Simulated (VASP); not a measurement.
Level of theory: PBE GGA with D4 dispersion, VASP's PBE PAW potentials (set 64) (plane waves; VASP 6.6.1).

VASP ran on this input.

**KPOINTS**
```
Automatic mesh
0
Gamma
11 11 11
0 0 0
```

File POSCAR:
```
MgO
1
    0.0000000000     2.0665765701     2.0665765701
    2.0665765701     0.0000000000     2.0665765701
    2.0665765701     2.0665765701     0.0000000000
Mg O
1 1
Direct
  0.0000000000   0.0000000000   0.0000000000
  0.5000000000   0.5000000000   0.5000000000
```

INCAR:
```
ALGO=Normal
EDIFF=1E-7
ENCUT=520
GGA=PE
ISIF=2
ISMEAR=0
IVDW=13
LASPH=.True.
LCHARG=.False.
LREAL=.False.
LWAVE=.False.
NELM=100
PREC=Accurate
SIGMA=0.05
SYSTEM=MgO
```

POTCAR, in this order: Mg O (PBE.64 set). Program: vasp_std.

**Question.** What will the output report for the number of irreducible k-points (NKPTS), largest plane-wave count, number of space-group operations, FFT grid (NGX, NGY, NGZ)?

**Answer.** 
```json
{
  "number of irreducible k-points (NKPTS)": "56",
  "largest_plane_wave_count": "531",
  "number_of_space_group_operations": "48",
  "FFT grid (NGX, NGY, NGZ)": "24 × 24 × 24"
}
```

The compound is MgO in the rock salt structure. This cell is one point of a volume scan, at 0.94 of the reference volume.
